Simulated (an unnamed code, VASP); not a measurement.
**TeWS (2H-WSTe monolayer) in two plane-wave programs**

Wanted: the spread between two codes on one cell, functional and k mesh. Of the first pair: The structure shown is the start of the unnamed-code relaxation below; VASP solves that cell, so the two are compared at the walk's first step.

Program: the unnamed code. Level of theory: plane waves, with VASP 6.6.1 beside it; PBE with D3(BJ). Results are calculated unless marked as measured.

### Step 1. Starting point

The cell holds 3 atoms: 1 Te, 1 W and 1 S. Cell: a = 3.365 Å, b = 3.365 Å, c = 31.227 Å, α = 90.0°, β = 90.0°, γ = 120.0°. Vacuum lies along c. The height across the vacuum is the one that the program set for its solve, not the one typed.

### Step 2. The unnamed code: relaxation, PBE with D3(BJ)

The unnamed code runs on its default PAW (the set named soft_2) files.

The two programs are compared at the cell with which this relaxation starts, whose forces are those of its first step.

Contents of input.yaml:

```yaml
crystal:
  lattice:
    - [3.365, 0.0, 0.0]
    - [-1.6825, 2.9141754837, 0.0]
    - [0.0, 0.0, 21.7136501912]
  atoms:
    - { symbol: Te, position: [0.3333333333, 0.6666666667, 0.4144858152] }
    - { symbol: W, position: [0.0, 0.0, 0.5110208848] }
    - { symbol: S, position: [0.3333333333, 0.6666666667, 0.5855141848] }
  periodic: [true, true, false]
kpoints:
  mp_grid: { grid: [12, 12, 1] }
hamiltonian:
  xc: pbe
  dispersion: d3bj
scf:
  occupations: { method: fermi_dirac, width: 0.05 }
  convergence: { dr2_threshold: 1.0e-09 }
relax:
  f_tol: 0.004
  max_steps: 90
  cell: {}
output:
  write_potential: true
  write_density: true
  volumetric_format: npy
```

On the command line:

```sh
$ dft run input.yaml --threads 2 --pin off --max-ram 3072MiB --backend cpu --events-out ev --progress --plain --runs-dir out
```

Numbers of over 12 decimals in the logs are rounded to 6 here.

The program printed:

```text
Warning: crystal.periodic: the lattice vector that does not repeat stood 0.000° off the slab's normal, 21.714 Å along it as the deck builds it. The run solves the slab on a vector along the normal, 31.227 Å long, with every atom where it was (on the deck's vector they left 18.00 Å outside them, and the widest stretch free of ions among them is 2.10 Å). A fractional position that the run reports is one of the run's ce [...]
Warning: relax.cell: scf.convergence.dr2_threshold = 1e-9 eV is looser than the 1.59519992396e-10 eV advised for a relaxation that steers and ends on the stress (1e-10 eV for each atom of the cell: 3, times the square of relax.cell.stress_2d_tol = 0.05 N/m over 13.7 Å (the atoms' height at the walk's start and 5 Å past either face), 3.646e-2 GPa, over a crystal's default 0.05). What an SCF threshold leaves in a stress goes as its square root, and in the free energy as the threshold itself, and one threshold admits the most on a small cell: [figures from the program's tests cut] Set scf.convergence.dr2_threshold to 1.59519992396e-10 eV or tighter. [rest of the remark cut]
crystal.periodic: the lattice vector that does not repeat stood 0.000° off the slab's normal, 21.714 Å along it as the deck builds it. The run solves the slab on a vector along the normal, 31.227 Å long, with every atom where it was (on the deck's vector they left 18.00 Å outside them, and the widest stretch free of ions among them is 2.10 Å). A fractional position that the run reports is one of the run's cell, which [...]
Engine: dft, aarch64-unknown-linux-gnu
Pseudopotentials: kind: paw
Pseudopotential: Te, paw, valence charge 16, recommended cutoff 420 eV (normal), Te.paw
Pseudopotential: W, paw, valence charge 14, recommended cutoff 420 eV (normal), W.paw
Pseudopotential: S, paw, valence charge 6, recommended cutoff 420 eV (normal), S.paw
Functional definition: PBE
  parameter kappa = 0.804
  parameter beta = 0.066725
  exchange = pbe_x(kappa = kappa, mu = beta*pi^2/3)
  correlation = pbe_c(beta = beta)
Crystal: 3 atoms, lattice volume = 306.221 Å³
Basis set: ecut = 420 eV, 6045 PW (Γ), exchange–correlation on 48×48×432 points (8 copies of the dense FFT grid, shifted against one another)
Bands: 22, of which v1, the nominal top of the filled ones, is band 18 counted from 1 (17 counted from 0)
Symmetry: 6 space group operations
[...]
SCF iter   9: F=-18268.999715 eV  HF=-18268.999715 eV  |F-HF|=9.02e-10  |Δ(HF+E_count)|=   6.79e-9  Δρ=2.75e-7  dr2=3.57e-10  ethr=2.78e-12  ⟨swp⟩=14.0  Hψ=3715  notcnv=0
SCF 3 converged in 9 iterations: F = -18268.999715 eV  dr2 = 3.57e-10
relax step   3: F+E_penalty+E_count = -18268.99971468 eV  Δ(F+E_penalty+E_count) = -1.829e-2 eV  max|allowed force component| = 1.168e-1 eV/Å  Δτ_max = 0.0408 Å  P = -0.319 N/m  Ω = 300.092 Å³  energy of the carried Pulay correction = +2.380e-4 eV  fix = [c, alpha, beta]  reactions: c -0.000 N/m  (9 SCF iters, accepted)
[...]
relax step   4: F+E_penalty+E_count = -18269.00057599 eV  Δ(F+E_penalty+E_count) = -8.613e-4 eV  max|allowed force component| = 1.120e-2 eV/Å  Δτ_max = 0.0065 Å  P = +0.018 N/m  Ω = 299.742 Å³  energy of the carried Pulay correction = +2.517e-4 eV  fix = [c, alpha, beta]  reactions: c +0.000 N/m  (8 SCF iters, accepted)
[...]
relax step   5: F+E_penalty+E_count = -18269.00057648 eV  Δ(F+E_penalty+E_count) = -4.850e-7 eV  max|allowed force component| = 4.099e-4 eV/Å  Δτ_max = 0.0003 Å  P = -0.002 N/m  Ω = 299.826 Å³  energy of the carried Pulay correction = +2.484e-4 eV  fix = [c, alpha, beta]  reactions: c -0.000 N/m  (6 SCF iters, accepted)
[...]
relax step   6: F+E_penalty+E_count = -18269.00030219 eV  Δ(F+E_penalty+E_count) = +2.743e-4 eV  max|allowed force component| = 4.084e-4 eV/Å  Δτ_max = 0.0000 Å  P = +0.000 N/m  Ω = 299.826 Å³  fix = [c, alpha, beta]  reactions: c +0.000 N/m  stress off target by 1.27e-4 N/m on what of the cell is left free  SCF on the basis re-selected at this cell (its energy is not comparable with the rows above)  (6 SCF iters)
basis re-selected at this cell: Δ(F+E_penalty+E_count) = +2.743e-4 eV, ΔP = +0.002 N/m vs the last step (what re-selecting the basis moved, of the pressure what is left beyond the Pulay correction that the steps carried, after the strain that the cell walked since its last selection, with what the two solves' SCF thresholds leave and, on support functions, any second-order correction that the steps lacked; it is no m [...]
SCF converged after 6 iterations
Free energy (F): -18269.000302 eV
Harris-Foulkes:  -18269.000302 eV  (|F-HF|=4.73e-11)
Internal energy: -18269.000302 eV  (E = F + TS)
E sigma→0 (E₀):  -18269.000302 eV
Entropy (-TS):   -0.000000 eV (-0.000 meV/atom)
Fermi energy:    -4.385141 eV
--- Per-component energies (eV) ---
  E_band       = -1018.717941
  E_kinetic    = 739.705473
  E_local      = -77959.523137  (includes V_loc(G=0)·N_el)
  E_nonlocal   = -280.536483
  E_hartree    = 38711.917555
  E_xc         = -488.978226
  E_vxc        = -431.286695  (∫ρ·V_xc dr)
  E_paw        = -13825.758831  (= ΣΔE_a)
  E_vpaw       = -510.911907  (= ΣTr[D̂ρ^β])
  E_aug_tail   = -0.000253  (compensation charges beyond the density's cutoff)
  E_ewald      = 34835.225927
  E_disp       = -1.052327  (pairwise vdW)
  E_smearing   = -0.000000  (= −TS)
  E_closure    = 0.000000  (closes the sum)
  Σ components = -18269.000302   (vs F -18269.000302, Δ=0.00e0)
--- Forces (eV/Å), atoms counted from 1 ---
  atom   1  Te     0.00000000     0.00000000     0.00003794
  atom   2  W     -0.00000000    -0.00000000    -0.00040758
  atom   3  S      0.00000000     0.00000000     0.00037202
  max |Σ_I F_I| component: 2.37e-6 eV/Å
--- 2D stress c σ (N/m, compression-positive) ---
        0.000127       0.000000       0.000000
        0.000000       0.000127       0.000000
        0.000000       0.000000       0.000000
  P = ½ c Tr σ = 0.0001 N/m
--- Band table (eV; the first three rows and the last of 19) ---
  k-point 0: bands = [... 14 lower, -7.8089, -5.8824, -5.8824, -5.0407, -2.2772, -2.2772, -1.4367, -1.2378]
  k-point 1: bands = [... 14 lower, -7.6376, -6.0966, -5.9825, -5.0735, -2.4045, -2.2055, -1.9028, -1.3510]
  k-point 2: bands = [... 14 lower, -7.7335, -6.6067, -6.1388, -5.3105, -2.9647, -2.3216, -2.2939, -1.3481]
  k-point 18: bands = [... 14 lower, -8.6857, -8.5140, -7.2460, -5.2955, -3.6248, -2.5857, -1.6446, -0.3197]
  the weakly bound empty levels are not read free of the cell's end (no_gap_told)
--- Relaxed structure (5 steps of the walk, 5 accepted, 1 SCFs on fresh bases) ---
  F+E_penalty+E_count = -18269.00030219 eV   max|allowed force component| = 4.084e-4 eV/Å   (the final SCF, on the basis selected at the relaxed cell)
  cell:  # Å, volume = 299.8257 Å³
    - [3.329675, 0, 0]
    - [-1.664838, 2.883583, 0]
    - [0, 0, 31.227300]
  atoms:
    - { symbol: Te, position: [0.333333, 0.666667, 0.293383] }
    - { symbol: W, position: [-1.2860232987162934e-17, -2.4671622769088904e-17, 0.354825] }
    - { symbol: S, position: [0.333333, 0.666667, 0.402468] }
```

The job ended after 72 s (2 threads of Arm Neoverse N1, shared host).

The column dr2 measures how far the density is from self-consistency, as an energy; F and HF (Harris–Foulkes) agree once it is small.

### Step 3. VASP: single point, PBE with D3(BJ), start cell, pair 1

The same cell, functional, mesh and smearing now go to VASP, with its own data sets.

Lines of VASP's logs that name or quote its potential files are left out.

Contents of INCAR:

```
SYSTEM = TeWS
PREC = Accurate
ENCUT = 520
EDIFF = 1E-06
NELM = 120
ISMEAR = -1
SIGMA = 0.05
LREAL = .FALSE.
ALGO = Normal
GGA = PE
IVDW = 12
NBANDS = 15
LASPH = .TRUE.
LORBIT = 11
LWAVE = .FALSE.
LCHARG = .FALSE.
ISIF = 2
LDIPOL = .TRUE.
IDIPOL = 3
DIPOL = 0.5 0.5 0.35
LVHAR = .TRUE.
GGA_COMPAT = .FALSE.
EFERMI = MIDGAP
NELMDL = -8
```

Contents of POSCAR:

```
TeWS
1.0
    3.3650000000      0.0000000000      0.0000000000
   -1.6825000000      2.9141750000      0.0000000000
    0.0000000000      0.0000000000     31.2273000000
Te W S
1 1 1
Direct
    0.3333334477      0.6666668954      0.2882093553
    0.0000000000      0.0000000000      0.3553342428
    0.3333334477      0.6666668954      0.4071325411
```

Contents of KPOINTS:

```
Automatic mesh
0
Gamma
12 12 1
0 0 0
```

The projector-augmented-wave data sets are Te, W and S (PBE family, release 64).

On the command line:

```sh
$ mpirun -np 1 vasp_std
```

The program printed:

```text
[banner, memory and clock lines left out]
running    1 mpi-ranks, on    1 nodes
 distrk:  each k-point on    1 cores,    1 groups
 distr:  one band on    1 cores,    1 groups

 POSCAR found type information on POSCAR TeW S
 POSCAR found :  3 types and       3 ions
 LDA part: xc-table for (Slater+PW92), standard interpolation
 POSCAR, INCAR and KPOINTS ok, starting setup
 FFT: planning ... GRIDC
 FFT: planning ... GRID_SOFT
 FFT: planning ... GRID
 WAVECAR not read
 entering main loop
       N       E                     dE             d eps       ncg     rms          rms(c)
DAV:   1     0.123212190746E+03    0.12321E+03   -0.54280E+03   570   0.831E+02
DAV:   2    -0.531308927688E+01   -0.12853E+03   -0.11960E+03   975   0.146E+02
DAV:   3    -0.219357423623E+02   -0.16623E+02   -0.16469E+02   808   0.648E+01
DAV:   4    -0.223734385575E+02   -0.43770E+00   -0.43516E+00   770   0.135E+01
DAV:   5    -0.223847105897E+02   -0.11272E-01   -0.11269E-01   868   0.205E+00
DAV:   6    -0.223850359403E+02   -0.32535E-03   -0.32534E-03   817   0.319E-01
DAV:   7    -0.223850424350E+02   -0.64947E-05   -0.64946E-05   883   0.368E-02
DAV:   8    -0.223850424929E+02   -0.57901E-07   -0.57726E-07   650   0.377E-03    0.188E+01
DAV:   9    -0.212847118107E+02    0.11003E+01   -0.39069E+00   864   0.137E+01    0.825E+00
DAV:  10    -0.212140953856E+02    0.70616E-01   -0.23393E+00   797   0.105E+01    0.500E+00
DAV:  11    -0.210107648162E+02    0.20333E+00   -0.75895E-01   720   0.594E+00    0.874E-01
DAV:  12    -0.209993111593E+02    0.11454E-01   -0.10424E-01   815   0.223E+00    0.333E-01
DAV:  13    -0.209986384841E+02    0.67268E-03   -0.13092E-02   717   0.782E-01    0.424E-01
DAV:  14    -0.209986058073E+02    0.32677E-04   -0.14091E-03   780   0.225E-01    0.369E-01
[...]
DAV:  22    -0.209978924109E+02   -0.88814E-04   -0.69250E-06   668   0.120E-02    0.117E-02
DAV:  23    -0.209979105022E+02   -0.18091E-04   -0.44318E-07   642   0.460E-03    0.626E-03
DAV:  24    -0.209979330099E+02   -0.22508E-04   -0.10522E-06   550   0.440E-03    0.375E-03
DAV:  25    -0.209979364983E+02   -0.34884E-05   -0.11857E-07   649   0.204E-03    0.365E-03
DAV:  26    -0.209979401874E+02   -0.36891E-05   -0.10746E-07   544   0.139E-03    0.243E-03
DAV:  27    -0.209979414766E+02   -0.12892E-05   -0.19510E-08   523   0.697E-04    0.146E-03
DAV:  28    -0.209979438834E+02   -0.24068E-05   -0.50161E-08   530   0.729E-04    0.115E-03
DAV:  29    -0.209979445190E+02   -0.63562E-06   -0.15339E-08   523   0.507E-04
   1 F= -.21992135E+02 E0= -.21992134E+02  d E =-.148260E-05
```

(Part 1 of 2 ends here.)

[Lines on the potential files, build, host, timing and source positions are cut from VASP's logs without a mark.]

[Logs are printed without paths, hosts, clocks, repeated set-up lines and the standing remarks that a program may print on its own settings, such as how far it seeks lower states.]

[Hosts, paths, dates, database ids (printed as entryN), source tags and the programs' standing remarks are cut or masked in the printed files.]

[VASP runs that did not converge can be left out without a line of their own.]
